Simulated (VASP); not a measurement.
# Li₂: screened Coulomb integrals of an active space by constrained RPA: how much room the molecule needs

Li₂, molecule in box, 2 atoms in the cell. PBE, constrained RPA for the effective Coulomb interaction; PAW potentials Li_GW (PBE set).

| Room added around the molecule (Å) | Empty bands asked for | Screened Coulomb integral, mean over all pairs of target states (eV) | Bare Coulomb integral, mean over all pairs (eV) | Screened exchange between different states, mean (eV) | Bare exchange between different states, mean (eV) |
|---|---|---|---|---|---|
| 5 | 57 | 6.67 | 6.92 | 1.27 | 1.29 |
| 7 | 142 | ? | ? | ? | ? |
| 9 | 284 | 4.69 | 5.58 | 0.70 | 0.82 |
| 11 | 497 | 4.67 | 5.44 | 0.69 | 0.82 |

What would be expected in the open row?

Answer: Screened Coulomb integral, mean over all pairs of target states (eV): 5.15, Bare Coulomb integral, mean over all pairs (eV): 5.89, Screened exchange between different states, mean (eV): 0.79, Bare exchange between different states, mean (eV): 0.87.

## Input of the first row

INCAR.step1:
```
ALGO = Normal ; EDIFF = 1E-7
ENCUT = 350 ; GGA = PE
ISMEAR = -1 ; LASPH = T
LCHARG = F ; LWAVE = T
NELM = 150 ; PREC = Accurate
SIGMA = 0.02
```

INCAR.step2, as INCAR.step1 but for:
```
- NELM = 150
+ LOPTICS = T
+ NBANDS = 58
+ NELM = 40
+ NELMIN = 12
```

INCAR.step3:
```
ALGO = CRPA ; ENCUT = 350
ENCUTGW = 80 ; GGA = PE
ISMEAR = -1 ; LASPH = T
LCHARG = F ; LOCALIZED_BASIS = BLOCH
LWAVE = F ; NBANDS = 64
NCRPA_BANDS = 1 2 ; NTARGET_STATES = 1 2
PREC = Accurate ; PRECFOCK = Fast
SIGMA = 0.02
```

KPOINTS:
```
k-points
0
Gamma
  1 1 1
```

POSCAR:
```
Li
1.0
    5.0000000000      0.0000000000      0.0000000000
    0.0000000000      5.0000000000      0.0000000000
    0.0000000000      0.0000000000      7.6700000000
Li
2
Direct
    0.5000000000      0.5000000000      0.3257561900
    0.5000000000      0.5000000000      0.6742438100
```

Commands (each step's output is kept before the next begins):
```
cat potpaw_PBE.64/Li_GW/POTCAR > POTCAR
cp INCAR.step1 INCAR
mpirun -np 8 vasp_std > vasp.out
cp INCAR.step2 INCAR
mpirun -np 8 vasp_std > vasp.out
cp INCAR.step3 INCAR
mpirun -np 8 vasp_std > vasp.out
```

VASP 6.6.1 took 12 s on 8 cores (Intel Xeon Platinum 8124M @ 3.00GHz (Skylake/Cascade Lake)), a shared host.
